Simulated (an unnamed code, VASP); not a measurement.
**MoSeS: VASP beside the unnamed code**

One calculation is typed for both programs; each brings its own data sets. How far apart do they land? The cell is taken from a series of runs on this material, whose earlier steps may have relaxed, scaled, displaced or heated it; both programs get it as it stands.

Main program and level: unnamed code; plane waves, with VASP 6.6.1 beside it; HSE06.

### Step 1. Starting point

The cell holds 3 atoms: 1 Mo, 1 S and 1 Se. Cell: a = 3.181 Å, b = 3.181 Å, c = 29.600 Å, α = 90.0°, β = 90.0°, γ = 120.0°. It derives from Mo1S1Se1. Vacuum lies along c.

### Step 2. The unnamed code: single point, HSE06

The unnamed code runs on its PAW soft_1 files.

With cell and atoms fixed, the geometry can't cause a difference; cores, projectors, grids and the points listed under the comparison can.

input.yaml reads:

```yaml
crystal:
  lattice:
    - [3.1812611196, 0.0, 0.0]
    - [-1.5906305598, 2.7550529456, 0.0]
    - [0.0, 0.0, 29.6]
  atoms:
    - { symbol: Mo, position: [0.3333333333, 0.6666666667, 0.502891074] }
    - { symbol: S, position: [0.6666666667, 0.3333333333, 0.5542045158] }
    - { symbol: Se, position: [0.6666666667, 0.3333333333, 0.4457954842] }
  periodic: [true, true, false]
kpoints:
  mp_grid: { grid: [9, 9, 1] }
  band_path:
    path: [[0.0, 0.0, 0.0], [0.5, 0.0, 0.0], [0.3333333333, 0.3333333333, 0.0]]
    npoints: 1
hamiltonian:
  xc: hse06
  pseudopotentials: { kind: paw, paw: { folder: soft_1 } }
scf:
  occupations: { method: fixed }
  n_extra_bands: 5
output:
  eigenvalues: true
  write_density: true
  write_potential: true
  elf: true
  volumetric_format: npy
```

Command:

```sh
$ dft run input.yaml --threads 2 --pin off --max-ram 92160MiB --backend cuda --events-out ev --progress --plain --runs-dir out --devices 1 --max-vram 13GiB
```

Numbers of over 12 decimals in the logs are rounded to 6 here.

Output:

```text
scf.n_extra_bands = 5 over 18 filled bands (N_el = 36.0): the run solves 23 bands
GPUs: using 1 of 1 available (devices: 1).
Engine: dft, x86_64-unknown-linux-gnu
Pseudopotentials: kind: paw
Pseudopotential: Mo, paw, valence charge 14, recommended cutoff 420 eV (normal), soft_1/Mo.paw
Pseudopotential: S, paw, valence charge 6, recommended cutoff 420 eV (normal), soft_1/S.paw
Pseudopotential: Se, paw, valence charge 16, recommended cutoff 420 eV (normal), soft_1/Se.paw
Functional definition: HSE06
  parameter a = 0.25
  parameter omega = 0.11/bohr
  exchange = pbe_x - a*pbe_x_sr(omega) + a*exact_x_sr(omega)
  correlation = pbe_c
davidson cushion auto → on  (no smearing: the cushion is to keep the highest requested band from converging to the state above it; pin scf.eigensolver.cushion to override)
device memory: the entry about to start is reckoned to put 1.4 GiB on a device that reports 47.5 GiB free (of which the cap on the GPU budget leaves the run 13.0 GiB)
GPU FFT provider: cuFFT
GPU libraries: cuBLAS 13.8.2, cuFFT 12.4.0, cuSOLVER 12.3.4
Crystal: 3 atoms, lattice volume = 259.430 Å³
Basis set: ecut = 420 eV, 5079 PW (Γ)
Bands: 23, of which v1, the nominal top of the filled ones, is band 18 counted from 1 (17 counted from 0)
Symmetry: 6 space group operations
Space group: P3m1 (ITA 156), of the structure as read, at distance tolerance 6.4e-5 Å
k-points: 12 of 81 (time reversal used)
Non-local potential: Mo, projectors of the file, l = 0: 3, l = 1: 2, l = 2: 2, l = 3: 1
Non-local potential: S, projectors of the file, l = 0: 2, l = 1: 2, l = 2: 1
Non-local potential: Se, projectors of the file, l = 0: 2, l = 1: 2, l = 2: 3, l = 3: 1
PAW form: soft (Blöchl's): semilocal exchange-correlation on the pseudo side does not see the compensation charge
PAW frozen core: Mo, regenerated for the run's functional, and the local potential with it (the file was generated under x = pbe(κ = 0.804, μ = 0.219515), c = pbe(β = 0.066725))
PAW frozen core: S, regenerated for the run's functional, and the local potential with it (the file was generated under x = pbe(κ = 0.804, μ = 0.219515), c = pbe(β = 0.066725))
PAW frozen core: Se, regenerated for the run's functional, and the local potential with it (the file was generated under x = pbe(κ = 0.804, μ = 0.219515), c = pbe(β = 0.066725))
PAW one-centre angular grid: Mo, 590 points (default); XC on 64 Gauss nodes
PAW one-centre angular grid: S, 110 points (default); XC on 64 Gauss nodes
PAW one-centre angular grid: Se, 590 points (default); XC on 64 Gauss nodes
Initial density: superposition of atomic densities (neutral atoms: chi_scale 0, normalization atom)
Initial wavefunctions: pseudopotential atomic-orbital guess
GPU buffer pool allocated for 115200 grid points (all kernels)
GPU transforms: local potential and band sums: pruned to the plane-wave sphere, on 24×24×200
Functional: x = pbe(κ = 0.804, μ = 0.219515), c = pbe(β = 0.066725), warm-up for x = pbe(κ = 0.804, μ = 0.219515) + 0.25 (exact − pbe) at short range (hse, ω = 0.207870 Å⁻¹), c = pbe(β = 0.066725); HSE06 as pw.x's `hse` composes it (authors' and Libxc's form: `xc: wpbeh`)
iter 1 solved again at ethr=1.39e-2 eV; its pass at ethr=1.00e-1 eV (dr2=4.99e0 eV) is discarded
SCF iter   1: F=—  HF=-11330.628763 eV  |F-HF|=—  |Δ(HF+E_count)|=         —  Δρ=3.58e-2  dr2=4.98e0  ethr=1.39e-2  ⟨swp⟩=4.1  Hψ=1492  notcnv=0
preconditioner: auto → none  [insulator: Δε(μ)=1.828 eV  Ē_g=9.506 eV  n_scr=18 (ndim 8)  ℏωp=9.8 eV  f_vac=0.757]
SCF iter   2: F=—  HF=-11331.797285 eV  |F-HF|=—  |Δ(HF+E_count)|=    1.17e0  Δρ=4.71e-2  dr2=2.05e1  ethr=1.38e-2  ⟨swp⟩=5.1  Hψ=828  notcnv=0  defer=5  recentre
SCF iter   3: F=—  HF=-11329.851575 eV  |F-HF|=—  |Δ(HF+E_count)|=    1.95e0  Δρ=1.95e-2  dr2=2.56e0  ethr=1.38e-2  ⟨swp⟩=4.7  Hψ=756  notcnv=0  defer=3
SCF iter   4: F=—  HF=-11329.591976 eV  |F-HF|=—  |Δ(HF+E_count)|=   2.60e-1  Δρ=1.08e-2  dr2=1.22e0  ethr=7.10e-3  ⟨swp⟩=3.7  Hψ=675  notcnv=0  defer=3
iter 5 solved again at ethr=1.08e-4 eV; its pass at ethr=3.39e-3 eV (dr2=3.90e-2 eV) is discarded
SCF iter   5: F=—  HF=-11329.481254 eV  |F-HF|=—  |Δ(HF+E_count)|=   1.11e-1  Δρ=5.31e-3  dr2=4.08e-2  ethr=1.08e-4  ⟨swp⟩=5.2  Hψ=1392  notcnv=0  defer=6
SCF iter   6: F=—  HF=-11329.477115 eV  |F-HF|=—  |Δ(HF+E_count)|=   4.14e-3  Δρ=1.44e-3  dr2=1.58e-2  ethr=1.08e-4  ⟨swp⟩=3.2  Hψ=663  notcnv=0
SCF iter   7: F=—  HF=-11329.475603 eV  |F-HF|=—  |Δ(HF+E_count)|=   1.51e-3  Δρ=4.99e-4  dr2=1.15e-3  ethr=4.38e-5  ⟨swp⟩=2.0  Hψ=612  notcnv=0
SCF iter   8: F=-11329.475339 eV  HF=-11329.475534 eV  |F-HF|=1.95e-4  |Δ(HF+E_count)|=   6.92e-5  Δρ=1.69e-4  dr2=2.17e-4  ethr=3.20e-6  ⟨swp⟩=4.1  Hψ=813  notcnv=0
SCF 1 stopped early in 8 iterations: F = -11329.475339 eV  dr2 = 2.17e-4
  greatest PAW one-centre occupation: 1.000 electrons in one spin orbital (limit 2), on the Se atom at site 2 (counted from 0), in its partial waves of l = 2
device memory: the entry about to start is reckoned to put 1.8 GiB (of the 1.9 GiB reckoned in all, the device holds 0.1 GiB already) on a device that reports 53.2 GiB free (of which the cap on the GPU budget leaves the run 12.9 GiB)
GPU FFT provider: cuFFT
GPU libraries: cuBLAS 13.8.2, cuFFT 12.4.0, cuSOLVER 12.3.4
Initial density: handed on by an earlier stage of this run
Initial wavefunctions: those handed on with the density
GPU buffer pool allocated for 115200 grid points (all kernels)
GPU transforms: local potential and band sums: pruned to the plane-wave sphere, on 24×24×200
Functional: x = pbe(κ = 0.804, μ = 0.219515) + 0.25 (exact − pbe) at short range (hse, ω = 0.207870 Å⁻¹), c = pbe(β = 0.066725); HSE06 as pw.x's `hse` composes it (authors' and Libxc's form: `xc: wpbeh`)
Exchange kernel: α = 0.2500, screened, ω = 0.2079 Å⁻¹, Wigner–Seitz truncation, v(0) = 1046.9238 eV·Å³, q-mesh 9×9×1, nearest image of the exchange supercell L = 28.63 Å, pair-density grid 15×15×128, without the augmentation charges, whose exchange is taken in its separable form by FFT convolution over the k-point mesh (sized by the pseudopotential files, 20×20×200 at the most), smooth part of the exact exchange by density-matrix convolution in up to 10.42 GiB of GPU memory as planned if the GPU has room (build and FFT work areas not counted)
Frozen-core exchange: fock
SCF iter   1: F=—  HF=-11333.533450 eV  |F-HF|=—  |Δ(HF+E_count)|=         —  Δρ=5.67e-3  dr2=1.81e-1  ethr=6.02e-6  ⟨swp⟩=12.2  Hψ=1387  notcnv=0
preconditioner: auto → none  [insulator: Δε(μ)=2.285 eV  Ē_g=10.201 eV  n_scr=18 (ndim 8)  ℏωp=9.8 eV  f_vac=0.763]
SCF iter   2: F=—  HF=-11333.498079 eV  |F-HF|=—  |Δ(HF+E_count)|=   3.54e-2  Δρ=1.11e-3  dr2=6.65e-3  ethr=6.02e-6  ⟨swp⟩=5.0  Hψ=1050  notcnv=0
SCF iter   3: F=—  HF=-11333.505046 eV  |F-HF|=—  |Δ(HF+E_count)|=   6.97e-3  Δρ=6.29e-4  dr2=1.68e-3  ethr=6.02e-6  ⟨swp⟩=3.6  Hψ=824  notcnv=0  defer=2
SCF iter   4: F=—  HF=-11333.504691 eV  |F-HF|=—  |Δ(HF+E_count)|=   3.55e-4  Δρ=8.09e-5  dr2=7.12e-5  ethr=4.36e-6  ⟨swp⟩=3.0  Hψ=694  notcnv=0
SCF iter   5: F=—  HF=-11333.505003 eV  |F-HF|=—  |Δ(HF+E_count)|=   3.12e-4  Δρ=1.69e-4  dr2=2.16e-4  ethr=4.89e-8  ⟨swp⟩=5.4  Hψ=1134  notcnv=0  defer=2
SCF iter   6: F=—  HF=-11333.504970 eV  |F-HF|=—  |Δ(HF+E_count)|=   3.27e-5  Δρ=4.57e-5  dr2=2.11e-5  ethr=4.89e-8  ⟨swp⟩=4.0  Hψ=811  notcnv=0
SCF iter   7: F=-11333.504966 eV  HF=-11333.504967 eV  |F-HF|=7.12e-7  |Δ(HF+E_count)|=   2.70e-6  Δρ=8.99e-6  dr2=4.06e-6  ethr=4.89e-8  ⟨swp⟩=3.0  Hψ=651  notcnv=0
SCF 2 stopped early in 7 iterations: F = -11333.504966 eV  dr2 = 4.06e-6
hybrid outer 1: dexx = +9.474e-3 eV, tail = 6.64e-5 eV
GPU FFT provider: cuFFT
GPU libraries: cuBLAS 13.8.2, cuFFT 12.4.0, cuSOLVER 12.3.4
GPU buffer pool allocated for 115200 grid points (all kernels)
GPU transforms: local potential and band sums: pruned to the plane-wave sphere, on 24×24×200
Exchange kernel: α = 0.2500, screened, ω = 0.2079 Å⁻¹, Wigner–Seitz truncation, v(0) = 1046.9238 eV·Å³, q-mesh 9×9×1, nearest image of the exchange supercell L = 28.63 Å, pair-density grid 15×15×128, without the augmentation charges, whose exchange is taken in its separable form by FFT convolution over the k-point mesh (sized by the pseudopotential files, 20×20×200 at the most), smooth part of the exact exchange by density-matrix convolution in up to 10.42 GiB of GPU memory as planned if the GPU has room (build and FFT work areas not counted)
Frozen-core exchange: fock
SCF iter   1: F=—  HF=-11333.505071 eV  |F-HF|=—  |Δ(HF+E_count)|=         —  Δρ=2.07e-5  dr2=1.11e-6  ethr=9.22e-7  ⟨swp⟩=2.4  Hψ=617  notcnv=0
preconditioner: auto → none  [insulator: Δε(μ)=2.241 eV  Ē_g=10.135 eV  n_scr=18 (ndim 8)  ℏωp=9.8 eV  f_vac=0.764]
SCF iter   2: F=—  HF=-11333.505072 eV  |F-HF|=—  |Δ(HF+E_count)|=   1.02e-6  Δρ=1.14e-5  dr2=2.01e-7  ethr=2.93e-9  ⟨swp⟩=5.1  Hψ=1071  notcnv=0  defer=1
SCF iter   3: F=-11333.505072 eV  HF=-11333.505072 eV  |F-HF|=8.37e-11  |Δ(HF+E_count)|=   3.97e-8  Δρ=4.96e-6  dr2=7.12e-8  ethr=4.15e-10  ⟨swp⟩=3.0  Hψ=768  notcnv=0
SCF 3 converged in 3 iterations: F = -11333.505072 eV  dr2 = 7.12e-8
hybrid outer 2: dexx = +4.154e-7 eV, tail = 1.88e-7 eV, Δε = 2.17e-3 eV (about 2.17e-4 eV left of the loop's levels)
device memory: the entry about to start is reckoned to put 0.9 GiB on a device that reports 46.8 GiB free (of which the cap on the GPU budget leaves the run 13.0 GiB)
NSCF: frozen V_eff on 3 k-points
WARN: The output density's exchange-correlation potential varies sharply where the density is thin. Do not read a vacuum level from v_tot or v_xc, or from such a field of the output density. On a cell that repeats whose density bears no net charge and no dipole along the vacuum's axis use v_es (v_loc + v_h of the components); under efield.dipole_correction with no amplitude use v_es + v_field, which holds any externa [...]
hybrid SCF converged: 2 outer / 10 inner (+8 warm-up), last move |dexx| = 4.15e-7 eV, tail = 1.88e-7 eV
Stability not checked: this state was not tested for a lower state beside it, because the functional holds exact exchange (a hybrid, or Hartree-Fock), whose exchange loop this test does not read (fock_operator; see scf.lower_state_search)
Free energy (F): -11333.505073 eV
Frozen-core exchange: fock
Harris-Foulkes:  -11333.505073 eV  (|F-HF|=8.37e-11)
Internal energy: -11333.505073 eV  (E = F + TS)
E sigma→0 (E₀):  -11333.505073 eV
Fermi energy:    -6.037276 eV
--- Per-component energies (eV) ---
  E_band       = -1186.876467
  E_kinetic    = 639.925185
  E_local      = -82868.165142  (includes V_loc(G=0)·N_el)
  E_nonlocal   = -175.398175
  E_hartree    = 41024.614713
  E_xc         = -282.998514
  E_vxc        = -315.441815  (∫ρ·V_xc dr)
  E_exx        = -121.663635  (= α·E_x^exact, valence–valence)
  E_paw        = -5898.091314  (= ΣΔE_a)
  E_vpaw       = -273.693747  (= ΣTr[D̂ρ^β])
  E_aug_tail   = -0.000319  (compensation charges beyond the density's cutoff)
  E_ewald      = 36349.875698
  E_core_change = -1.603568  (= ΣΔE_core)
  E_smearing   = -0.000000  (= −TS)
  E_closure    = 0.000000  (closes the sum)
  Σ components = -11333.505073   (vs F -11333.505073, Δ=5.46e-12)
--- Band table (eV; the first three rows and the last of 12) ---
  k-point 0: bands = [... 14 lower, -8.4078, -7.3580, -7.3580, -6.2043, -2.3038, -2.3038, -1.9204, -1.9204, ... 1 higher]
  k-point 1: bands = [... 14 lower, -8.7747, -7.6290, -7.3012, -6.2798, -2.7094, -2.5297, -2.2691, -1.9148, ... 1 higher]
  k-point 2: bands = [... 14 lower, -8.7001, -7.7941, -7.6215, -6.7447, -3.4121, -2.7866, -2.4315, -1.3302, ... 1 higher]
  k-point 11: bands = [... 14 lower, -10.0847, -9.4707, -8.6050, -6.0373, -3.7960, -2.4292, -1.7065, -0.0475, ... 1 higher]
  the weakly bound empty levels are not read free of the cell's end (exact_exchange)
```

Wall time 23 s (1 × NVIDIA H100 80GB HBM3 (shared by up to 6 runs) with 2 threads of AMD EPYC 7R13 (Zen 3), shared host); peak memory 1.6 GiB.

(Continued in part 2 of 2.)

[Lines on the potential files, build, host, timing and source positions are cut from VASP's logs without a mark.]

[Logs are printed without paths, hosts, clocks, repeated set-up lines and the standing remarks that a program may print on its own settings, such as how far it seeks lower states.]

[Hosts, paths, dates, database ids (printed as entryN), source tags and the programs' standing remarks are cut or masked in the printed files.]

[VASP runs that did not converge can be left out without a line of their own.]
